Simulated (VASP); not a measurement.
Input for VASP

**KPOINTS**
```
Automatic mesh
0
G
  6 6 6
```

### INCAR
```
SYSTEM  =  TlCl
PREC  =  Accurate; ENCUT  =  480; LREAL  =  .FALSE.
LASPH  =  .TRUE.
EDIFF  =  1E-7; NELM  =  100; ALGO  =  Normal
LMAXMIX  =  4
ISMEAR  =  0; SIGMA  =  0.05
GGA  =  PE
ISIF  =  2
LWAVE  =  .FALSE.; LCHARG  =  .FALSE.
```

**POSCAR**
```
TlCl
1
    3.8932627683     0.0000000000     0.0000000000
    0.0000000000     3.8932627683     0.0000000000
    0.0000000000     0.0000000000     3.8932627683
Tl Cl
1 1
Direct
  0.0000000000   0.0385280956   0.0000000000
  0.5000000000   0.5000000000   0.5000000000
```

POTCAR, in this order: Tl_d Cl (PBE.64 set). Program: vasp_std.

**Question.** Translate this PBE calculation to the unnamed code.

**Answer.** One equivalent input (not run):
Unnamed-code input:
```yaml
crystal:
  lattice:
    - [3.8932628, 0.0000000, 0.0000000]
    - [0.0000000, 3.8932628, 0.0000000]
    - [0.0000000, 0.0000000, 3.8932628]
  atoms:
    - { symbol: Tl, position: [0.0000000, 0.0385281, 0.0000000] }
    - { symbol: Cl, position: [0.5000000, 0.5000000, 0.5000000] }
kpoints:
  mp_grid: { grid: [6, 6, 6] }
hamiltonian:
  xc: pbe
  pseudopotentials: { kind: paw }
scf:
  occupations: { method: gaussian, width: 0.05 }
  max_iter: 100
output: { forces: true, stress: true, eigenvalues: true }
```
What does not carry over: each code has its own PAW files, so the cut-off isn't converted (ENCUT is set for VASP's; basis.ecutwfc is left out, and the unnamed code then takes the one that its files recommend); the unnamed code stops its SCF on the density residual and VASP on the energy change (EDIFF).

The compound is TlCl in the CsCl type structure. This cell was strained or had an atom moved on purpose.
